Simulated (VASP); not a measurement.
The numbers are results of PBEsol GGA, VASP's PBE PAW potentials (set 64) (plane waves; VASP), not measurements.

VASP input:

### POSCAR
```
Pb
1
   -0.0000000000     2.4637944612     2.4637944612
    2.4637944612    -0.0000000000     2.4637944612
    2.4637944612     2.4637944612    -0.0000000000
Pb
1
Direct
  0.0000000000   0.0000000000   0.0000000000
```

File KPOINTS:
```
k-points along high-symmetry lines
15
Line-mode
Reciprocal
  0.000000   0.000000   0.000000 ! GAMMA
  0.500000   0.000000   0.500000 ! X

  0.500000   0.000000   0.500000 ! X
  0.625000   0.250000   0.625000 ! U

  0.375000   0.375000   0.750000 ! K
  0.000000   0.000000   0.000000 ! GAMMA

  0.000000   0.000000   0.000000 ! GAMMA
  0.500000   0.500000   0.500000 ! L

  0.500000   0.500000   0.500000 ! L
  0.500000   0.250000   0.750000 ! W

  0.500000   0.250000   0.750000 ! W
  0.500000   0.000000   0.500000 ! X
```

INCAR:
```
# general
SYSTEM =Pb
PREC   =Accurate
ENCUT  =520
LREAL  =.FALSE.
LASPH  =.TRUE.
ICHARG =11

# electronic loop
EDIFF  =1E-7
NELM   =100
ALGO   =Normal
LMAXMIX=4

# smearing
ISMEAR =0
SIGMA  =0.05

# functional
GGA    =PS

# output
LWAVE  =.FALSE.
LCHARG =.FALSE.
LORBIT =11
```

POTCAR, in this order: Pb_d (PBE.64 set). Program: vasp_std. Read from the step before: CHGCAR.

The resulting files:

File OSZICAR:
```
       N       E                     dE             d eps       ncg     rms          rms(c)
DAV:   1     0.104021010498E+03    0.10402E+03   -0.73993E+03  1994   0.151E+03
DAV:   2     0.424095927470E+00   -0.10360E+03   -0.10131E+03  2058   0.330E+02
DAV:   3    -0.428795989037E+01   -0.47121E+01   -0.46765E+01  2379   0.822E+01
DAV:   4    -0.438553112237E+01   -0.97571E-01   -0.97536E-01  2389   0.125E+01
DAV:   5    -0.438978369085E+01   -0.42526E-02   -0.42524E-02  2452   0.234E+00
DAV:   6    -0.438998135223E+01   -0.19766E-03   -0.19766E-03  2676   0.405E-01
DAV:   7    -0.438998372267E+01   -0.23704E-05   -0.23717E-05  2540   0.421E-02
DAV:   8    -0.438998380076E+01   -0.78096E-07   -0.76904E-07  1940   0.610E-03
   1 F= -.43899838E+01 E0= -.43892321E+01  d E =-.150343E-02
```

OUTCAR:
```
 val. band max:        7.5119791273   @ k =   0.5000   0.2321   0.7321

 cond. band min:       7.5266243359   @ k =   0.5714   0.1429   0.5714



 k-point     1 :       0.0000    0.0000    0.0000
  band No.  band energies     occupation
      1      -9.7409      2.00000
      2      -9.7409      2.00000
      3      -9.7409      2.00000
      4      -9.5931      2.00000
      5      -9.5931      2.00000
      6      -4.6071      2.00000
      7      14.7743      0.00000
      8      14.7743      0.00000
      9      14.7743      0.00000
     10      17.0265      0.00000
     11      18.7448      0.00000

 k-point     2 :       0.0357    0.0000    0.0357
  band No.  band energies     occupation
      1      -9.7432      2.00000
      2      -9.7371      2.00000
      3      -9.7371      2.00000
      4      -9.5953      2.00000
      5      -9.5915      2.00000
      6      -4.5739      2.00000
      7      14.5279      0.00000
      8      14.6143      0.00000
      9      14.6143      0.00000
     10      16.9040      0.00000
     11      19.0271      0.00000

 k-point     3 :       0.0714    0.0000    0.0714
  band No.  band energies     occupation
      1      -9.7496      2.00000
      2      -9.7259      2.00000
      3      -9.7259      2.00000
      4      -9.6020      2.00000
      5      -9.5867      2.00000
      6      -4.4742      2.00000
      7      13.9304      0.00000
      8      14.1970      0.00000
      9      14.1970      0.00000
     10      16.6053      0.00000
     11      19.5911      0.00000

 k-point     4 :       0.1071    0.0000    0.1071
  band No.  band energies     occupation
      1      -9.7600      2.00000
      2      -9.7076      2.00000
      3      -9.7076      2.00000
      4      -9.6132      2.00000
      5      -9.5791      2.00000
      6      -4.3079      2.00000
      7      13.1726      0.00000
      8      13.6380      0.00000
      9      13.6380      0.00000
     10      16.2364      0.00000
...
```

The density is held fixed in this step, so its total energy and stress have no physical meaning. Unless said otherwise, spin-orbit coupling is left out, though it shifts the bands of the heavy elements here.

The crystal is Pb in the fcc structure. It was relaxed first. It is a metal: the "val. band max" and "cond. band min" in the OUTCAR are only the levels on either side of the Fermi level that this run finds from the k-points of the path, and their difference is no band gap. The metal's true Fermi level has to come from a run on a uniform k-mesh.
